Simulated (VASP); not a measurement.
VASP runs on TePb (a trial cell in the PtS structure, space group P4_2/mmc) share one base input (PBE GGA, plane waves, VASP's PBE PAW potentials (set 64)) and change the settings named in each case.

### POSCAR
```
TePb
1
    4.5690430000     0.0000000000     0.0000000000
    0.0000000000     4.5690430000     0.0000000000
    0.0000000000     0.0000000000     8.0452020000
Pb Te
2 2
Direct
  0.0000000000   0.5000000000   0.0000000000
  0.5000000000   0.0000000000   0.5000000000
  0.0000000000   0.0000000000   0.2500000000
  0.0000000000   0.0000000000   0.7500000000
```

File KPOINTS:
```
Automatic mesh
0
Gamma
5 5 3
0 0 0
```

### INCAR
```
ALGO=Normal
EDIFF=1E-6
ENCUT=400
GGA=PE
ISIF=2
ISMEAR=0
LASPH=.True.
LCHARG=.False.
LMAXMIX=4
LREAL=.False.
LWAVE=.False.
NELM=100
PREC=Accurate
SIGMA=0.05
SYSTEM=TePb
```

POTCAR, in this order: Pb_d Te (PBE.64 set). Program: vasp_std.

```json
[
 {"change": "base run", "E(σ→0) (eV/atom)": "-3.2848", "pressure (GPa)": "3.20", "electronic steps": "12"},
 {"change": "EDIFF = 1E-2", "E(σ→0) (eV/atom)": "…", "pressure (GPa)": "…", "electronic steps": "…"},
 {"change": "EDIFF = 1E-3", "E(σ→0) (eV/atom)": "-3.2847", "pressure (GPa)": "3.16", "electronic steps": "9"},
 {"change": "EDIFF = 1E-4", "E(σ→0) (eV/atom)": "-3.2848", "pressure (GPa)": "3.19", "electronic steps": "11"},
 {"change": "EDIFF = 1E-5", "E(σ→0) (eV/atom)": "-3.2848", "pressure (GPa)": "3.20", "electronic steps": "12"},
 {"change": "EDIFF = 1E-8", "E(σ→0) (eV/atom)": "-3.2848", "pressure (GPa)": "3.19", "electronic steps": "19"}
]
```

Task: What belongs in the gaps?

Result: 
- EDIFF = 1E-2, E(σ→0) (eV/atom): -3.2846
- EDIFF = 1E-2, pressure (GPa): 3.35
- EDIFF = 1E-2, electronic steps: 8

Unless said otherwise, spin-orbit coupling is left out, though it shifts the bands of the heavy elements here.

The structure was generated: TePb was put into the PtS type (P4_2/mmc), which need not be its known phase. The cell was not relaxed at this level.
